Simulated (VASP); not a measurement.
TiO2 (rutile) is relaxed at rising pressure, each step from the one before. Symmetry mostly holds the structure type, and other phases were not tried. The k-mesh is the same at every pressure shown.

Data:

Space group P4₂/mnm (No. 136); a = b = 4.5923 Å, c = 2.9415 Å, α = β = γ = 90.00°

```json
[
 {"atom": "Ti", "site": "2a", "symmetry": "m.mm", "x": "0.0000", "y": "0.0000", "z": "0.0000"},
 {"atom": "O", "site": "4f", "symmetry": "m.2m", "x": "0.3043", "y": "0.3043", "z": "0.0000"}
]
```

The numbers are results of PBEsol GGA, VASP's PBE PAW potentials (set 64) (plane waves; VASP 6.6.1), not measurements. Numerical set-up: 620 eV cut-off, 5×5×8 Γ-centred mesh, Gaussian smearing of 0.050 eV, potentials Ti_sv O.

```json
[
 {"P (GPa)": "0", "V (Å³/atom)": "10.34", "H − H(0) (eV/atom)": "0.000", "space group": "P4_2/mnm", "gap on the mesh (eV)": "1.83", "k-mesh": "5×5×8"},
 {"P (GPa)": "5", "V (Å³/atom)": "10.12", "H − H(0) (eV/atom)": "0.320", "space group": "P4_2/mnm", "gap on the mesh (eV)": "1.85", "k-mesh": "5×5×8"},
 {"P (GPa)": "10", "V (Å³/atom)": "9.93", "H − H(0) (eV/atom)": "0.633", "space group": "P4_2/mnm", "gap on the mesh (eV)": "1.87", "k-mesh": "5×5×8"},
 {"P (GPa)": "20", "V (Å³/atom)": "9.59", "H − H(0) (eV/atom)": "1.243", "space group": "P4_2/mnm", "gap on the mesh (eV)": "1.91", "k-mesh": "5×5×8"},
 {"P (GPa)": "30", "V (Å³/atom)": "9.32", "H − H(0) (eV/atom)": "1.834", "space group": "P4_2/mnm", "gap on the mesh (eV)": "1.96", "k-mesh": "5×5×8"},
 {"P (GPa)": "45", "V (Å³/atom)": "8.96", "H − H(0) (eV/atom)": "2.691", "space group": "P4_2/mnm", "gap on the mesh (eV)": "2.03", "k-mesh": "5×5×8"}
]
```

Pressures at which the relaxation failed are left out.
